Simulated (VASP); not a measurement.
Level of theory: PBE GGA, VASP's PBE PAW potentials (set 64) (plane waves; VASP).

Input for VASP

### POSCAR
```
Ba
1
   -2.5131673413     2.5131673413     2.5131673413
    2.5131673413    -2.5131673413     2.5131673413
    2.5131673413     2.5131673413    -2.5131673413
Ba
1
Direct
  0.0000000000   0.0000000000   0.0000000000
```

### KPOINTS
```
Automatic mesh
0
Gamma
10 10 10
0 0 0
```

INCAR:
```
SYSTEM = Ba
PREC = Accurate
ENCUT = 480
EDIFF = 1E-7
NELM = 100
ALGO = Normal
LREAL = .FALSE.
LASPH = .TRUE.
ISMEAR = 1
SIGMA = 0.1
GGA = PE
LMAXMIX = 4
LWAVE = .FALSE.
LCHARG = .FALSE.
ISIF = 3
IBRION = 2
NSW = 40
EDIFFG = -0.01
PSTRESS = 100
```

POTCAR, in this order: Ba_sv (PBE.64 set). Program: vasp_std.

Energy and stress use the plane-wave basis of the starting cell. Unless said otherwise, spin-orbit coupling is left out, though it shifts the bands of the heavy elements here.

Question: Estimate the energy per atom (σ→0), volume per atom, band gap (on the k-mesh).

Answer: 
| Item | Result |
|---|---|
| energy per atom (σ→0) | -1.318 eV/atom |
| band gap (on the k-mesh) | none (metal, semimetal or under 0.01 eV) |
| volume per atom | 37.15 Å^3/atom |

**OSZICAR**
```
...
DAV:   5    -0.131774971103E+01   -0.52658E-02   -0.34064E-03  1227   0.412E-01    0.652E-02
DAV:   6    -0.131780400055E+01   -0.54290E-04   -0.43771E-05   997   0.581E-02    0.480E-02
DAV:   7    -0.131781844479E+01   -0.14444E-04   -0.65759E-05   995   0.102E-01    0.533E-03
DAV:   8    -0.131781898822E+01   -0.54343E-06   -0.13499E-06  1007   0.149E-02    0.299E-03
DAV:   9    -0.131781984714E+01   -0.85892E-06   -0.47332E-07   873   0.737E-03    0.422E-04
DAV:  10    -0.131781998908E+01   -0.14194E-06   -0.19269E-08   438   0.181E-03    0.234E-04
DAV:  11    -0.131781997817E+01    0.10914E-07   -0.27527E-09   434   0.472E-04
   3 F= 0.10008563E+01 E0= 0.10011208E+01  d E =-.105566E+01
```

The compound is Ba in the bcc structure. This run relaxes it under an external pressure of 10 GPa, where real barium is hcp, so bcc isn't the stable phase here. F and E0 in the last line of OSZICAR include the pressure–volume term, and the energy in the table doesn't. Symmetry was kept, so distortions that lower it aren't found.
